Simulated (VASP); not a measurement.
# In10P10Cl in VASP: single point with PBE+D3(BJ)

Aim: the single point of In10P10Cl with PBE+D3(BJ).

Everything below comes from runs of VASP 6.6.1. Logs are shortened: lines on timing, memory, paths and dates and some standing lists are left out, and cuts for length are marked.

### 1 The structure

The cell holds a slab with vacuum, 42 atoms: a = 8.300 Å, b = 11.738 Å, c = 23.800 Å, α = 90.00°, β = 90.00°, γ = 90.00°.

The cell was built by a generator and needn't be a form met in nature.

### 2 Single point, PBE+D3(BJ)

INCAR reads:

```
SYSTEM = In10P10Cl
PREC = Accurate
ENCUT = 400
EDIFF = 1E-7
ISMEAR = 0
SIGMA = 0.05
LREAL = Auto
LASPH = .True.
NELM = 100
ALGO = Normal
ISIF = 2
LWAVE = .False.
LCHARG = .False.
GGA = PE
IVDW = 12
NBANDS = 214
ISYM = 0
```

KPOINTS reads:

```
regular mesh
0
Gamma
  2 2 1
  0 0 0
```

POSCAR reads:

```
In10P10Cl
1.0
    8.3000193976      0.0000000000      0.0000000000
    0.0000000000     11.7380000000      0.0000000000
    0.0000000000      0.0000000000     23.8000193976
In P Cl
20 20 2
Direct
    0.0000000000      0.0000000000      0.1050419312
    0.7500000000      0.2500000000      0.1922269378
    0.2500000000      0.2500000000      0.1922269378
    0.5000000000      0.0000000000      0.1050419312
    0.5000000000      0.0000000000      0.2794119445
    0.2500000000      0.2500000000      0.3665969511
    0.7500000000      0.2500000000      0.3665969511
    0.0000000000      0.0000000000      0.2794119445
    0.0000000000      0.0000000000      0.4537819578
    0.5000000000      0.0000000000      0.4537819578
    0.0000000000      0.5000000000      0.1050419312
    0.7500000000      0.7500000000      0.1922269378
    0.2500000000      0.7500000000      0.1922269378
    0.5000000000      0.5000000000      0.1050419312
    0.5000000000      0.5000000000      0.2794119445
    0.2500000000      0.7500000000      0.3665969511
    0.7500000000      0.7500000000      0.3665969511
    0.0000000000      0.5000000000      0.2794119445
    0.0000000000      0.5000000000      0.4537819578
    0.5000000000      0.5000000000      0.4537819578
    0.0000000000      0.3750000000      0.1922269378
    0.5000000000      0.3750000000      0.1922269378
    0.7500000000      0.1250000000      0.1050419312
    0.2500000000      0.1250000000      0.1050419312
    0.5000000000      0.3750000000      0.3665969511
    0.0000000000      0.3750000000      0.3665969511
    0.2500000000      0.1250000000      0.2794119445
    0.7500000000      0.1250000000      0.2794119445
    0.7500000000      0.1250000000      0.4537819578
    0.2500000000      0.1250000000      0.4537819578
    0.0000000000      0.8750000000      0.1922269378
    0.5000000000      0.8750000000      0.1922269378
    0.7500000000      0.6250000000      0.1050419312
    0.2500000000      0.6250000000      0.1050419312
    0.5000000000      0.8750000000      0.3665969511
    0.0000000000      0.8750000000      0.3665969511
    0.2500000000      0.6250000000      0.2794119445
    0.7500000000      0.6250000000      0.2794119445
    0.7500000000      0.6250000000      0.4537819578
    0.2500000000      0.6250000000      0.4537819578
    0.5000000000      0.5000000000      0.5563028826
    0.2500000000      0.6250000000      0.5415970123
```

Potentials or basis: VASP PAW PBE potentials, release 64 (In_d, P, Cl).

Run with:

```console
> cat potpaw_PBE.64/In_d/POTCAR potpaw_PBE.64/P/POTCAR potpaw_PBE.64/Cl/POTCAR > POTCAR
> mpirun -np 8 vasp_std > vasp.out
```

OUTCAR:

```text
SYSTEM = In10P10Cl
   PREC = Accurate
   ENCUT = 400
   EDIFF = 1E-7
   ISMEAR = 0
   LREAL = Auto
   LASPH = .True.
   NELM = 100
   ISIF = 2
   GGA = PE
   IVDW = 12
   ISYM = 0
 IVDW          = 12

 ion  position               nearest neighbor table
   1  0.000  0.000  0.105-  31 2.54  24 2.54  23 2.54
   2  0.750  0.250  0.192-  23 2.54  22 2.54  21 2.54  28 2.54
   3  0.250  0.250  0.192-  24 2.54  22 2.54  21 2.54  27 2.54
   4  0.500  0.000  0.105-  32 2.54  24 2.54  23 2.54
   5  0.500  0.000  0.279-  35 2.54  28 2.54  27 2.54  32 2.54
   6  0.250  0.250  0.367-  27 2.54  26 2.54  25 2.54  30 2.54
   7  0.750  0.250  0.367-  28 2.54  26 2.54  25 2.54  29 2.54
   8  0.000  0.000  0.279-  36 2.54  28 2.54  27 2.54  31 2.54
   9  0.000  0.000  0.454-  29 2.54  30 2.54  36 2.54
  10  0.500  0.000  0.454-  29 2.54  30 2.54  35 2.54
  11  0.000  0.500  0.105-  21 2.54  33 2.54  34 2.54
  12  0.750  0.750  0.192-  33 2.54  32 2.54  31 2.54  38 2.54
  13  0.250  0.750  0.192-  34 2.54  32 2.54  31 2.54  37 2.54
  14  0.500  0.500  0.105-  22 2.54  33 2.54  34 2.54
  15  0.500  0.500  0.279-  25 2.54  37 2.54  38 2.54  22 2.54
  16  0.250  0.750  0.367-  37 2.54  36 2.54  35 2.54  40 2.54
  17  0.750  0.750  0.367-  38 2.54  36 2.54  35 2.54  39 2.54
  18  0.000  0.500  0.279-  26 2.54  37 2.54  38 2.54  21 2.54
  19  0.000  0.500  0.454-  39 2.54  40 2.54  26 2.54  42 3.29
  20  0.500  0.500  0.454-  41 2.44  40 2.54  39 2.54  25 2.54  42 3.29
  21  0.000  0.375  0.192-  11 2.54   3 2.54   2 2.54  18 2.54
  22  0.500  0.375  0.192-  14 2.54   3 2.54   2 2.54  15 2.54
  23  0.750  0.125  0.105-   2 2.54   1 2.54   4 2.54
  24  0.250  0.125  0.105-   3 2.54   1 2.54   4 2.54
  25  0.500  0.375  0.367-  15 2.54   7 2.54   6 2.54  20 2.54
  26  0.000  0.375  0.367-  18 2.54   7 2.54   6 2.54  19 2.54
  27  0.250  0.125  0.279-   6 2.54   5 2.54   8 2.54   3 2.54
  28  0.750  0.125  0.279-   7 2.54   5 2.54   8 2.54   2 2.54
  29  0.750  0.125  0.454-   9 2.54  10 2.54   7 2.54
  30  0.250  0.125  0.454-   9 2.54  10 2.54   6 2.54
  31  0.000  0.875  0.192-   1 2.54  12 2.54  13 2.54   8 2.54
  32  0.500  0.875  0.192-   4 2.54  12 2.54  13 2.54   5 2.54
  33  0.750  0.625  0.105-  12 2.54  11 2.54  14 2.54
  34  0.250  0.625  0.105-  13 2.54  11 2.54  14 2.54
  35  0.500  0.875  0.367-   5 2.54  16 2.54  17 2.54  10 2.54
  36  0.000  0.875  0.367-   8 2.54  16 2.54  17 2.54   9 2.54
  37  0.250  0.625  0.279-  16 2.54  15 2.54  18 2.54  13 2.54
  38  0.750  0.625  0.279-  17 2.54  15 2.54  18 2.54  12 2.54
  39  0.750  0.625  0.454-  19 2.54  20 2.54  17 2.54
  40  0.250  0.625  0.454-  42 2.09  20 2.54  19 2.54  16 2.54
  41  0.500  0.500  0.556-  20 2.44  42 2.57
  42  0.250  0.625  0.542-  40 2.09  41 2.57  19 3.29  20 3.29

IMPORTANT INFORMATION: All symmetrisations will be switched off!
NOSYMM: (Re-)initialisation of all symmetry stuff for point group C_1.

----------------------------------------------------------------------------------------

                                     Primitive cell

  volume of cell :    2318.7318

  direct lattice vectors                    reciprocal lattice vectors
     8.300019398  0.000000000  0.000000000     0.120481646  0.000000000  0.000000000
     0.000000000 11.738000000  0.000000000     0.000000000  0.085193389  0.000000000
     0.000000000  0.000000000 23.800019398     0.000000000  0.000000000  0.042016772

  length of vectors
     8.300019398 11.738000000 23.800019398     0.120481646  0.085193389  0.042016772

  position of ions in fractional coordinates (direct lattice)
     0.000000000  0.000000000  0.105041931
     0.750000000  0.250000000  0.192226938
     0.250000000  0.250000000  0.192226938
     0.500000000  0.000000000  0.105041931
     0.500000000  0.000000000  0.279411944
     0.250000000  0.250000000  0.366596951
[... 34 lines left out ...]
     0.500000000  0.500000000  0.556302883
     0.250000000  0.625000000  0.541597012

  ion indices of the primitive-cell ions
   primitive index   ion index
                 1           1
                 2           2
                 3           3
                 4           4
                 5           5
                 6           6
[... 34 lines left out ...]
                41          41
                42          42

----------------------------------------------------------------------------------------

 KPOINTS: regular mesh

Automatic generation of k-mesh.
 Grid dimensions read from file:
 generate k-points for:    2    2    1

 Generating k-lattice:

  Cartesian coordinates                     Fractional coordinates (reciprocal lattice)
     0.060240823  0.000000000  0.000000000     0.500000000  0.000000000  0.000000000
     0.000000000  0.042596694  0.000000000     0.000000000  0.500000000  0.000000000
     0.000000000  0.000000000  0.042016772     0.000000000  0.000000000  1.000000000

  Length of vectors
     0.060240823  0.042596694  0.042016772

  Shift w.r.t. Gamma in fractional coordinates (k-lattice)
     0.000000000  0.000000000  0.000000000

 Subroutine IBZKPT returns following result:
 ===========================================

 Found      4 irreducible k-points:

 Following reciprocal coordinates:
            Coordinates               Weight
  0.000000  0.000000  0.000000      1.000000
  0.500000  0.000000  0.000000      1.000000
  0.000000  0.500000  0.000000      1.000000
  0.500000  0.500000  0.000000      1.000000
   k-points           NKPTS =      4   k-points in BZ     NKDIM =      4   number of bands    NBANDS=    216
   number of dos      NEDOS =    301   number of ions     NIONS =     42
   total plane-waves  NPLWV = 691200
   dimension x,y,z NGX =    54 NGY =   80 NGZ =  160
   dimension x,y,z NGXF=   108 NGYF=  160 NGZF=  320
   ions per type =              20  20   2
   NGX,Y,Z   is equivalent  to a cutoff of  10.82, 11.33, 11.18 a.u.
   NGXF,Y,Z  is equivalent  to a cutoff of  21.63, 22.66, 22.35 a.u.
 SYSTEM =  In10P10Cl
   PREC   = accura    normal or accurate (medium, high low for compatibility)
   ISTART =      0    job   : 0-new  1-cont  2-samecut
   ICHARG =      2    charge: 1-file 2-atom 10-const
   ISPIN  =      1    spin polarized calculation?
   LNONCOLLINEAR =      F non collinear calculations
   LSORBIT =      F    spin-orbit coupling
   LASPH  =      T    aspherical Exc in radial PAW
   ENCUT  =  400.0 eV  29.40 Ry    5.42 a.u.  13.54 19.14 38.81*2*pi/ulx,y,z
   NELM   =    100;   NELMIN=  2; NELMDL= -5     # of ELM steps
   EDIFF  = 0.1E-06   stopping-criterion for ELM
   LREAL  =      T    real-space projection
   EDIFFG = 0.1E-05   stopping-criterion for IOM
   NSW    =      0    number of steps for IOM
   IBRION =     -1    ionic relax: 0-MD 1-quasi-New 2-CG
   NFREE  =      0    steps in history (QN), initial steepest desc. (CG)
   ISIF   =      2    stress and relaxation
   ISYM   =      0    0-nonsym 1-usesym 2-fastsym
   POTIM  = 0.5000    time-step for ionic-motion
   TEBEG  =    0.0;   TEEND  =   0.0 temperature during run
   PSTRESS=    0.0 pullay stress
   NELECT =     374.0000    total number of electrons
   NUPDOWN=      -1.0000    fix difference up-down
   EMIN   =  10.00;   EMAX   =-10.00  energy-range for DOS
   EFERMI =   0.00;   METHOD = LEGACY
   ISMEAR =     0;   SIGMA  =   0.05  broadening in eV -4-tet -1-fermi 0-gaus
   EFERMI_NEDOS =   21; number of points for ismear=-14 and -15
   IALGO  =     38    algorithm
   IMIX   =      4    mixing-type and parameters
     AMIX     =   0.40;   BMIX     =  1.00
     AMIX_MAG =   1.60;   BMIX_MAG =  1.00
  volume/ion in A,a.u.               =      55.21       372.56
  Fermi-wavevector in a.u.,A,eV,Ry     =   0.891145  1.684020 10.804930  0.794140
  Thomas-Fermi vector in A             =   2.012928
   LORBIT       =      0    0 simple, 1 ext, 2 COOP (PROOUT), +10 PAW based schemes
   GGA     = PE    functional components
   LHFCALC =     F    Hartree Fock is set to
   AEXX    =    0.0000 exact exchange contribution
   IVDW    =    12    specifies the selected vdW correction
   LEPSILON=     F    determine dielectric tensor
   LRPA    =     F    only Hartree local field effects (RPA)
 non-spin polarized calculation
 Gauss-broadening in eV      SIGMA  =   0.05
  energy-cutoff  :      400.00
  volume of cell :     2318.73
 maximum number of plane-waves:     42137
   NGX = 27   NGY = 39   NGZ = 77

 number of electron     373.9999923 magnetization

 Free energy of the ion-electron system (eV)
  ---------------------------------------------------
  ext. energy  EPLUGINS =         0.00000000
  ---------------------------------------------------
  free energy    TOTEN  =      -160.59505940 eV

  energy without entropy =     -160.59504205  energy(sigma->0) =     -160.59505072

 E-fermi :  -0.2709     XC(G=0):  -4.8466

 val. band max:       -0.4050378895   @ k =   0.0000   0.5000   0.0000
 cond. band min:      -0.1412655392   @ k =   0.0000   0.0000   0.0000
 fundamental gap:      0.2637723502
 Fermi energy:        -0.2709116355

 k-point     1 :       0.0000    0.0000    0.0000
  band No.  band energies     occupation
      1     -16.8105      2.00000
      2     -15.0738      2.00000
      3     -15.0199      2.00000
      4     -15.0074      2.00000
      5     -14.9811      2.00000
      6     -14.9700      2.00000
[... 191 lines left out ...]
    198       1.6473      0.00000
    199       1.6884      0.00000

 k-point     2 :       0.5000    0.0000    0.0000
  band No.  band energies     occupation
      1     -16.8103      2.00000
      2     -15.0725      2.00000
      3     -15.0196      2.00000
      4     -15.0011      2.00000
      5     -14.9775      2.00000
      6     -14.9686      2.00000
[... 191 lines left out ...]
    198       2.3264      0.00000
    199       2.3986      0.00000

 k-point     3 :       0.0000    0.5000    0.0000
  band No.  band energies     occupation
      1     -16.8105      2.00000
      2     -15.0737      2.00000
      3     -15.0193      2.00000
      4     -15.0067      2.00000
      5     -14.9805      2.00000
      6     -14.9695      2.00000
[... 191 lines left out ...]
    198       1.7528      0.00000
    199       1.9256      0.00000

 k-point     4 :       0.5000    0.5000    0.0000
  band No.  band energies     occupation
      1     -16.8103      2.00000
      2     -15.0724      2.00000
      3     -15.0194      2.00000
      4     -15.0008      2.00000
      5     -14.9775      2.00000
      6     -14.9683      2.00000
[... 191 lines left out ...]
    198       2.2648      0.00000
    199       2.2819      0.00000
 [bands above 199 left out]

------------------------ aborting loop because EDIFF is reached ----------------------------------------

 Edisp (eV)   -9.95431

 E8    (eV) :    -4.5230

  FORCE on cell =-STRESS in cart. coord.  units (eV):
  Direction    XX          YY          ZZ          XY          YZ          ZX
  --------------------------------------------------------------------------------------
  -------------------------------------------------------------------------------------
  Total       6.76439    -0.70702     7.80351    -2.56366    -2.16346    -0.01813
  in kB       4.67400    -0.48853     5.39200    -1.77142    -1.49489    -0.01253
  external pressure =        3.19 kB  Pullay stress =        0.00 kB

 VOLUME and BASIS-vectors are now :
 -----------------------------------------------------------------------------
  energy-cutoff  :      400.00
  volume of cell :     2318.73
      direct lattice vectors                 reciprocal lattice vectors
     8.300019398  0.000000000  0.000000000     0.120481646  0.000000000  0.000000000
     0.000000000 11.738000000  0.000000000     0.000000000  0.085193389  0.000000000
     0.000000000  0.000000000 23.800019398     0.000000000  0.000000000  0.042016772

 POSITION                                       TOTAL-FORCE (eV/Angst)
 -----------------------------------------------------------------------------------
      0.00000      0.00000      2.50000         0.006969      1.034351      0.941755
      6.22501      2.93450      4.57500        -0.009105     -0.390757      0.144306
      2.07500      2.93450      4.57500         0.011867     -0.404970      0.163670
      4.15001      0.00000      2.50000        -0.006632      1.041426      0.928142
      4.15001      0.00000      6.65001        -0.027444      0.442637      0.012139
      2.07500      2.93450      8.72501         0.027406     -0.464470     -0.137764
[... 34 lines left out ...]
      4.15001      5.86900     13.24002         1.919649     -1.948577      0.239223
      2.07500      7.33625     12.89002        -2.076289      2.234940     -0.510703
 -----------------------------------------------------------------------------------
    total drift:                                0.000049      0.003830      0.004210

  FREE ENERGIE OF THE ION-ELECTRON SYSTEM (eV)
  ---------------------------------------------------
  free  energy   TOTEN  =      -170.5493737224 eV

  energy  without entropy=     -170.5493563777  energy(sigma->0) =     -170.54936505
```

Wall time 11 min (8 MPI ranks of Intel Xeon Platinum 8559C (Emerald Rapids), shared host); peak memory 0.49 GiB.

What came out:

| Quantity | Value |
| --- | --- |
| Free energy | -170.5494 eV |
| Largest force | 3.093 eV/Å |
| Band gap on the k mesh | 0.26 eV, indirect (least direct gap 0.30 eV) |
| Dispersion energy per atom | -0.237 eV |

Forces in eV/Å, atoms in the order of the input:
```
In   0.007  1.034  0.942
In  -0.009 -0.391  0.144
In   0.012 -0.405  0.164
In  -0.007  1.041  0.928
In  -0.027  0.443  0.012
In   0.027 -0.464 -0.138
In  -0.023 -0.446 -0.025
In   0.042  0.405  0.089
In  -0.023  1.080 -0.971
In   0.028  1.115 -0.900
In  -0.076  0.994  0.949
In   0.004 -0.397  0.177
In  -0.005 -0.181 -0.001
In   0.078  0.983  0.982
In   0.130  0.286  0.032
In  -0.115  0.690 -0.392
In   0.230 -0.518  0.109
In  -0.131  0.357 -0.027
In  -0.778  0.810 -0.922
In   0.853  0.293  0.043
P    0.016 -0.526 -0.222
P   -0.018 -0.524 -0.272
P   -0.002 -0.273 -1.220
P    0.002 -0.271 -1.237
P   -0.131 -0.333  0.239
P    0.132 -0.446  0.224
P    0.014 -0.058 -0.037
P   -0.009 -0.038 -0.021
P    0.011 -0.292  1.202
P   -0.011 -0.308  1.233
P   -0.002 -0.565 -0.234
P    0.001 -0.568 -0.220
P   -0.002 -0.288 -1.262
P    0.000 -0.188 -1.091
P    0.017 -0.577  0.237
P    0.000 -0.473  0.092
P    0.005 -0.270  0.427
P   -0.004 -0.068 -0.078
P    0.199  0.122  0.610
P   -0.279 -1.072  0.709
Cl   1.920 -1.949  0.239
Cl  -2.076  2.235 -0.511
```

Caveat: spin-orbit coupling is left out, which moves the levels of the heavy elements.
